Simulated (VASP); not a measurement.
Calculation: revPBE GGA, VASP's PBE PAW potentials (set 64) (plane waves; VASP).

Input for VASP

POSCAR:
```
TlBr
1
    3.9900000000     0.0000000000     0.0000000000
    0.0000000000     3.9900000000     0.0000000000
    0.0000000000     0.0000000000     3.9900000000
Tl Br
1 1
Direct
  0.0000000000   0.0000000000   0.0000000000
  0.5000000000   0.5000000000   0.5000000000
```

**INCAR**
```
SYSTEM = TlBr
PREC = Accurate
ENCUT = 520
EDIFF = 1E-6
NELM = 100
ALGO = Normal
LREAL = .FALSE.
LASPH = .TRUE.
ISMEAR = 0
SIGMA = 0.05
GGA = RE
LMAXMIX = 4
LWAVE = .FALSE.
LCHARG = .FALSE.
IBRION = 2
ISIF = 3
NSW = 60
EDIFFG = -0.01
```

File KPOINTS:
```
Automatic mesh
0
Gamma
6 6 6
0 0 0
```

POTCAR, in this order: Tl_d Br (PBE.64 set). Program: vasp_std.

Output of the run:

### OSZICAR
```
       N       E                     dE             d eps       ncg     rms          rms(c)
DAV:   1     0.940695928513E+02    0.94070E+02   -0.98625E+03   600   0.123E+03
DAV:   2    -0.114153184153E+01   -0.95211E+02   -0.92562E+02   662   0.242E+02
DAV:   3    -0.525024244837E+01   -0.41087E+01   -0.40988E+01   626   0.436E+01
DAV:   4    -0.527541183066E+01   -0.25169E-01   -0.25166E-01   656   0.410E+00
DAV:   5    -0.527563517433E+01   -0.22334E-03   -0.22334E-03   644   0.390E-01    0.277E+00
DAV:   6    -0.502242019844E+01    0.25321E+00   -0.42978E-01   628   0.357E+00    0.168E+00
DAV:   7    -0.499658784964E+01    0.25832E-01   -0.15867E-01   578   0.195E+00    0.880E-01
DAV:   8    -0.499948788912E+01   -0.29000E-02   -0.20207E-02   596   0.108E+00    0.141E-01
DAV:   9    -0.499941827552E+01    0.69614E-04   -0.12956E-03   662   0.223E-01    0.845E-02
DAV:  10    -0.499966906192E+01   -0.25079E-03   -0.54399E-04   560   0.140E-01    0.212E-02
DAV:  11    -0.499967848320E+01   -0.94213E-05   -0.68993E-05   608   0.660E-02    0.890E-03
DAV:  12    -0.499967918050E+01   -0.69729E-06   -0.73832E-06   608   0.161E-02
   1 F= -.49996792E+01 E0= -.49996792E+01  d E =-.499968E+01
       N       E                     dE             d eps       ncg     rms          rms(c)
DAV:   1    -0.591250077918E+01   -0.91282E+00   -0.17277E+01   560   0.353E+01    0.567E+00
DAV:   2    -0.517277948156E+01    0.73972E+00   -0.13436E+00   560   0.895E+00    0.180E+00
DAV:   3    -0.504912320656E+01    0.12366E+00   -0.41886E-01   560   0.510E+00    0.145E+00
DAV:   4    -0.504609381894E+01    0.30294E-02   -0.86074E-03   566   0.722E-01    0.263E-01
DAV:   5    -0.504575331090E+01    0.34051E-03   -0.28552E-03   614   0.416E-01    0.643E-02
DAV:   6    -0.504572017211E+01    0.33139E-04   -0.11849E-04   560   0.917E-02    0.208E-02
DAV:   7    -0.504572419694E+01   -0.40248E-05   -0.89320E-06   578   0.264E-02    0.786E-03
DAV:   8    -0.504572590878E+01   -0.17118E-05   -0.20023E-06   556   0.105E-02    0.155E-03
DAV:   9    -0.504572616303E+01   -0.25424E-06   -0.30110E-07   298   0.436E-03
   2 F= -.50457262E+01 E0= -.50457262E+01  d E =-.460470E-01
       N       E                     dE             d eps       ncg     rms          rms(c)
DAV:   1    -0.593713974503E+01   -0.89141E+00   -0.17573E+01   560   0.351E+01    0.574E+00
DAV:   2    -0.518289134627E+01    0.75425E+00   -0.13923E+00   560   0.893E+00    0.179E+00
DAV:   3    -0.505849118792E+01    0.12440E+00   -0.41983E-01   560   0.503E+00    0.143E+00
DAV:   4    -0.505521025747E+01    0.32809E-02   -0.95212E-03   566   0.740E-01    0.274E-01
DAV:   5    -0.505487870384E+01    0.33155E-03   -0.30235E-03   608   0.416E-01    0.679E-02
DAV:   6    -0.505483777619E+01    0.40928E-04   -0.14717E-04   572   0.994E-02    0.221E-02
DAV:   7    -0.505484360024E+01   -0.58241E-05   -0.12732E-05   560   0.307E-02    0.845E-03
DAV:   8    -0.505484576217E+01   -0.21619E-05   -0.22976E-06   582   0.110E-02    0.163E-03
DAV:   9    -0.505484609099E+01   -0.32882E-06   -0.43594E-07   400   0.492E-03
   3 F= -.50548461E+01 E0= -.50548461E+01  d E =-.551669E-01
       N       E                     dE             d eps       ncg     rms          rms(c)
DAV:   1    -0.509356838516E+01   -0.38723E-01   -0.73577E-01   560   0.704E+00    0.111E+00
DAV:   2    -0.506058745205E+01    0.32981E-01   -0.66744E-02   560   0.196E+00    0.355E-01
DAV:   3    -0.505568755078E+01    0.48999E-02   -0.18294E-02   560   0.105E+00    0.246E-01
DAV:   4    -0.505562177817E+01    0.65773E-04   -0.46995E-04   566   0.154E-01    0.205E-02
DAV:   5    -0.505561030768E+01    0.11470E-04   -0.94946E-05   584   0.705E-02    0.164E-02
DAV:   6    -0.505561032002E+01   -0.12348E-07   -0.49831E-06   560   0.179E-02
   4 F= -.50556103E+01 E0= -.50556103E+01  d E =-.559311E-01
```

**OUTCAR**
```
------------------------ aborting loop because EDIFF is reached ----------------------------------------
  FORCE on cell =-STRESS in cart. coord.  units (eV):
  Direction    XX          YY          ZZ          XY          YZ          ZX
  --------------------------------------------------------------------------------------
  Total       -0.0045410     -0.0045410     -0.0045410      0.0000000     -0.0000000     -0.0000000
  in kB       -0.1010892     -0.1010892     -0.1010892      0.0000000     -0.0000000     -0.0000000
  external PRESSURE =      -0.1010892 kB  Pullay stress =       0.0000000 kB
  volume of cell :       71.97
      direct lattice vectors                 reciprocal lattice vectors
     4.159599077 -0.000000000  0.000000000     0.240407785 -0.000000000  0.000000000
     0.000000000  4.159599077 -0.000000000     0.000000000  0.240407785 -0.000000000
    -0.000000000  0.000000000  4.159599077    -0.000000000  0.000000000  0.240407785
  FREE ENERGIE OF THE ION-ELECTRON SYSTEM (eV)
  ---------------------------------------------------
  free  energy   TOTEN  =        -5.0556103200 eV

  energy  without entropy=       -5.0556103200  energy(sigma->0) =       -5.05561032

 reached required accuracy - stopping structural energy minimisation
```
(Selected blocks of OUTCAR.)

### CONTCAR
```
TlBr
   1.00000000000000
     4.1595990772695561   -0.0000000000000000    0.0000000000000000
     0.0000000000000000    4.1595990772695561   -0.0000000000000000
    -0.0000000000000000    0.0000000000000000    4.1595990772695561
  Tl              Br
     1     1
Direct
     0.0000000000000000    0.0000000000000000    0.0000000000000000
     0.5000000000000000    0.5000000000000000    0.5000000000000000
```

Energy and stress use the plane-wave basis of the starting cell.

The compound is TlBr in the CsCl type structure. This run relaxes it. Symmetry was kept, so distortions that lower it aren't found.
